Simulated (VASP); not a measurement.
Here is the system:

```yaml
crystal:
  lattice:
    - [0.00000, 2.26599, 2.26599]
    - [2.26599, 0.00000, 2.26599]
    - [2.26599, 2.26599, 0.00000]
  atoms:
    - { symbol: B, position: [0.00000, 0.00000, 0.00000] }
    - { symbol: P, position: [0.25000, 0.25000, 0.25000] }
```

Level of theory: r2SCAN meta-GGA, VASP's PBE PAW potentials (set 64) (plane waves; VASP). Numerical set-up: 600 eV cut-off, 12×12×12 Γ-centred mesh, Gaussian smearing of 0.050 eV, potentials B P.

Each row applies one change to this cell, which was relaxed at other settings and keeps the small stress of the first row; at a fixed cut-off the stress holds a Pulay part, so it need not integrate to ΔE exactly. Stress is in GPa, positive when the cell is compressed; gaps are those on the k-mesh, and 0.00 means metallic.

| change | ΔE (meV/atom) | σxx | σyy | σzz | largest shear component, with its sign (GPa) | gap (eV) |
|---|---|---|---|---|---|---|
| none | 0.0 | 0.01 | 0.01 | 0.01 | 0.00 | 1.44 |
| shear strain γ_xy = +0.5 % with the ions relaxed | 0.2 | 0.02 | 0.02 | 0.01 | -1.00 | 1.41 |
| shear strain γ_xy = -0.5 % with the ions relaxed | 0.2 | 0.02 | 0.02 | 0.01 | 1.00 | 1.41 |
| shear strain γ_xy = +1.0 % with the ions relaxed | 0.7 | 0.03 | 0.03 | 0.01 | -1.99 | 1.38 |
| shear strain γ_xy = -1.0 % with the ions relaxed | 0.7 | 0.03 | 0.03 | 0.01 | 1.99 | 1.38 |
| shear strain γ_xy = +1.5 % with the ions relaxed | 1.6 | 0.06 | 0.06 | 0.01 | -2.99 | 1.35 |
| shear strain γ_xy = -1.5 % with the ions relaxed | 1.6 | 0.06 | 0.06 | 0.01 | 2.99 | 1.35 |
| shear strain γ_xy = +2.0 % with the ions relaxed | 2.9 | 0.10 | 0.10 | 0.00 | -3.98 | 1.31 |
| shear strain γ_xy = -2.0 % with the ions relaxed | 2.9 | 0.10 | 0.10 | 0.00 | 3.98 | 1.31 |
| shear strain γ_xy = +2.5 % with the ions relaxed | 4.5 | 0.14 | 0.14 | 0.00 | -4.98 | 1.26 |
| shear strain γ_xy = -2.5 % with the ions relaxed | 4.5 | 0.14 | 0.14 | 0.00 | 4.98 | 1.26 |
| shear strain γ_xy = +3.0 % with the ions relaxed | 6.5 | 0.20 | 0.20 | 0.00 | -5.98 | 1.21 |
| shear strain γ_xy = -3.0 % with the ions relaxed | 6.5 | 0.20 | 0.20 | 0.00 | 5.98 | 1.21 |

Failed runs are left out, and for metals the shear rows, which the mesh's noise covers.

The compound is BP in the zinc blende structure.
